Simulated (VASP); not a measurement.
Input of a VASP 6.6.1 run:

File INCAR:

```
SYSTEM = Ge5I
PREC     = Accurate       ! precision mode
ENCUT    = 520            ! plane-wave cutoff, eV
EDIFF    = 1E-7           ! SCF threshold, eV
ISMEAR   = 0              ! smearing method
SIGMA    = 0.03           ! smearing width, eV
LREAL    = .False.        ! projectors in reciprocal space
LASPH    = .True.         ! aspherical terms in the spheres
NELM     = 60             ! most SCF steps
ALGO     = Normal         ! electronic algorithm
ISIF     = 2              ! what is computed and relaxed
LWAVE    = .False.        ! write WAVECAR
LCHARG   = .True.         ! write CHGCAR
LDIPOL   = .True.       
IDIPOL   = 3            
DIPOL    = 0.5 0.5 0.500
GGA      = PE             ! functional
IVDW     = 12             ! dispersion correction
LVHAR    = .True.       
LVACPOTAV= .True.       
KPAR     = 4
```

The input KPOINTS:

```
Automatic mesh
0
Gamma
  7 7 1
  0 0 0
```

The input POSCAR:

```
Ge5I                                    
1.0
    4.0330683600      0.0000000000      0.0000000000
   -2.0165342300      3.4927396400      0.0000000000
    0.0000000000      0.0000000000     33.0951571600
  Ge              I             
    10     2
Direct
     0.0000000000000000    0.0000000000000000    0.2889020923747648
     0.6666669999999968    0.3333330000000032    0.3130842615181130
     0.6666669999999968    0.3333330000000032    0.3878133430919473
     0.3333330000000032    0.6666669999999968    0.4128343181214634
     0.3333330000000032    0.6666669999999968    0.4875556055229110
     0.0000000000000000    0.0000000000000000    0.5124443944770890
     0.0000000000000000    0.0000000000000000    0.5871687218785395
     0.6666669999999968    0.3333330000000032    0.6121896869080546
     0.6666669999999968    0.3333330000000032    0.6869157384818870
     0.3333330000000032    0.6666669999999968    0.7110979076252352
     0.3333330000000032    0.6666669999999968    0.7878140926407748
     0.0000000000000000    0.0000000000000000    0.2121859073592252
```

Potentials or basis: VASP PAW PBE potentials, release 64 (Ge_d, I).

Command:

```bash
$ cat potpaw_PBE.64/Ge_d/POTCAR potpaw_PBE.64/I/POTCAR > POTCAR
$ mpirun -np 4 vasp_std > vasp.out
```

**Question.** Predict the dispersion energy per atom.

**Answer.** -0.273 eV.

**Question.** Estimate the work function of the upper face.

**Answer.** 4.71 eV.

**Question.** Predict the largest force.

**Answer.** 0.008 eV/Å.

**Question.** Predict the band gap on the k mesh.

**Answer.** None (metal or under the smearing width).

Forces in eV/Å, atoms in the order of the input:
```
Ge   0.000  0.000  0.008
Ge   0.000  0.000  0.008
Ge   0.000  0.000  0.008
Ge   0.000  0.000  0.008
Ge   0.000  0.000  0.004
Ge   0.000  0.000 -0.004
Ge   0.000  0.000 -0.008
Ge   0.000  0.000 -0.008
Ge   0.000  0.000 -0.008
Ge   0.000  0.000 -0.008
I    0.000  0.000 -0.003
I    0.000  0.000  0.003
```

The run has no spin-orbit coupling, so splittings on I are missing.

The VASP run behind this took 3 min on 4 MPI ranks of Intel Xeon Platinum 8559C (Emerald Rapids). The host was shared with other jobs.
